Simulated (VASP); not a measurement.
Here is the system:

```yaml
crystal:
  lattice:
    - [6.30427, 0.00000, 0.00000]
    - [0.00000, 3.84860, 0.00000]
    - [0.00000, 0.00000, 25.11127]
  atoms:
    - { symbol: Zn, position: [0.04320, 0.00000, 0.63449] }
    - { symbol: Zn, position: [0.48101, 0.50000, 0.61515] }
    - { symbol: Zn, position: [0.98995, 0.50000, 0.51965] }
    - { symbol: Zn, position: [0.48995, 0.00000, 0.48035] }
    - { symbol: Zn, position: [0.98101, 0.00000, 0.38485] }
    - { symbol: Zn, position: [0.54320, 0.50000, 0.36551] }
    - { symbol: S, position: [0.38021, 0.00000, 0.66066] }
    - { symbol: S, position: [0.86531, 0.50000, 0.61002] }
    - { symbol: S, position: [0.36532, 0.50000, 0.52366] }
    - { symbol: S, position: [0.86532, 0.00000, 0.47634] }
    - { symbol: S, position: [0.36531, 0.00000, 0.38998] }
    - { symbol: S, position: [0.88021, 0.50000, 0.33934] }
```

All values below come from PBE GGA, VASP's PBE PAW potentials (set 64) (plane waves; VASP). Numerical set-up: PREC = Normal, 400 eV cut-off, 3×5×1 Γ-centred mesh, Gaussian smearing of 0.050 eV, potentials Zn S.

Q: Estimate the energy per atom (σ→0), band gap (on the k-mesh) with the smallest direct gap where there is one.

A: 
```
Item                                          Value
-----------------------------------  --------------
band gap (on the k-mesh)                    2.23 eV
smallest direct gap (on the k-mesh)         2.23 eV
energy per atom (σ→0)                -3.327 eV/atom
```

The absolute energy has meaning only against runs of the same code, potentials and settings.

The cell is a thin slab with vacuum, built from ZnS (wurtzite, the high-temperature form): (100) face.
